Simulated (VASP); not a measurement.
Level of theory: LDA (Ceperley-Alder, Perdew-Zunger), VASP's LDA PAW potentials (set 64) (plane waves; VASP 6.6.1).

VASP input:

**KPOINTS**
```
Automatic mesh
0
G
  10 10 9
0 0 0
```

### POSCAR
```
P
1
    1.6529584625    -4.6144506129    -0.0000000000
    1.6529584625     4.6144506129     0.0000000000
    0.0000000000    -0.0000000000     3.3649821026
P
4
Direct
  0.1188291096   0.8811708904   0.9691079051
  0.3811708904   0.6188291096   0.4691079051
  0.6188291096   0.3811708904   0.5308920949
  0.8811708904   0.1188291096   0.0308920949
```

### INCAR
```
ALGO=Normal
EDIFF=1E-6
EDIFFG=-0.02
ENCUT=500
IBRION=2
ISIF=3
ISMEAR=1
LASPH=.TRUE.
LCHARG=.FALSE.
LREAL=.FALSE.
LWAVE=.FALSE.
NELM=100
NSW=40
PREC=Accurate
PSTRESS=200
SIGMA=0.1
SYSTEM=P
```

POTCAR, in this order: P (LDA.64 set). Program: vasp_std.

Output of the run:

OSZICAR:
```
       N       E                     dE             d eps       ncg     rms          rms(c)
DAV:   1     0.573000333216E+02    0.57300E+02   -0.89874E+03  4340   0.124E+03
DAV:   2    -0.199714867465E+02   -0.77272E+02   -0.75014E+02  5686   0.183E+02
DAV:   3    -0.234181847981E+02   -0.34467E+01   -0.33759E+01  5832   0.393E+01
DAV:   4    -0.234533467245E+02   -0.35162E-01   -0.35118E-01  5316   0.467E+00
DAV:   5    -0.234538494695E+02   -0.50275E-03   -0.50264E-03  5886   0.455E-01    0.127E+01
DAV:   6    -0.233335918511E+02    0.12026E+00   -0.92941E-02  5324   0.202E+00    0.747E+00
DAV:   7    -0.232865102682E+02    0.47082E-01   -0.99221E-02  5660   0.213E+00    0.423E-01
DAV:   8    -0.232856358684E+02    0.87440E-03   -0.10776E-02  5258   0.788E-01    0.246E-01
DAV:   9    -0.232855335557E+02    0.10231E-03   -0.67418E-04  5834   0.178E-01    0.132E-01
DAV:  10    -0.232855052231E+02    0.28333E-04   -0.94885E-05  5616   0.639E-02    0.512E-02
DAV:  11    -0.232855041479E+02    0.10752E-05   -0.13430E-05  5716   0.260E-02    0.105E-02
DAV:  12    -0.232855040090E+02    0.13885E-06   -0.17289E-06  3304   0.971E-03
   1 F= -.16877628E+02 E0= -.16877769E+02  d E =-.168776E+02
```

### OUTCAR
```
------------------------ aborting loop because EDIFF is reached ----------------------------------------
  FORCE on cell =-STRESS in cart. coord.  units (eV):
  Direction    XX          YY          ZZ          XY          YZ          ZX
  --------------------------------------------------------------------------------------
  Total        6.4084296      6.3954038      6.3729671      0.0000000      0.0000000      0.0000000
  in kB      200.0172733    199.6107178    198.9104342      0.0000000      0.0000000      0.0000000
  external PRESSURE =      -0.4871916 kB  Pullay stress =     200.0000000 kB
  volume of cell :       51.33
      direct lattice vectors                 reciprocal lattice vectors
     1.652958463 -4.614450613  0.000000000     0.302487940 -0.108355261  0.000000000
     1.652958463  4.614450613  0.000000000     0.302487940  0.108355261  0.000000000
     0.000000000  0.000000000  3.364982103     0.000000000  0.000000000  0.297178401
 POSITION                                       TOTAL-FORCE (eV/Angst)
 -----------------------------------------------------------------------------------
      1.65296      3.51779      3.26103         0.000000      0.004800      0.005974
      1.65296      1.09666      1.57854         0.000000     -0.004800      0.005974
      1.65296     -1.09666      1.78644         0.000000      0.004800     -0.005974
      1.65296     -3.51779      0.10395         0.000000     -0.004800     -0.005974
 -----------------------------------------------------------------------------------
    total drift:                               -0.000000      0.000000     -0.000000
  FREE ENERGIE OF THE ION-ELECTRON SYSTEM (eV)
  ---------------------------------------------------
  free  energy   TOTEN  =       -23.2855040090 eV

  energy  without entropy=      -23.2859279021  energy(sigma->0) =      -23.28564531
  enthalpy is  TOTEN    =       -16.8776278463 eV   P V=        6.4078761627

 reached required accuracy - stopping structural energy minimisation
```
(Selected blocks of OUTCAR.)

The crystal is elemental phosphorus, kept in the symmetry of the black structure. It was relaxed first under an external pressure of 20 GPa, where real phosphorus has already left this structure for the simple cubic one, so this is not the stable phase.
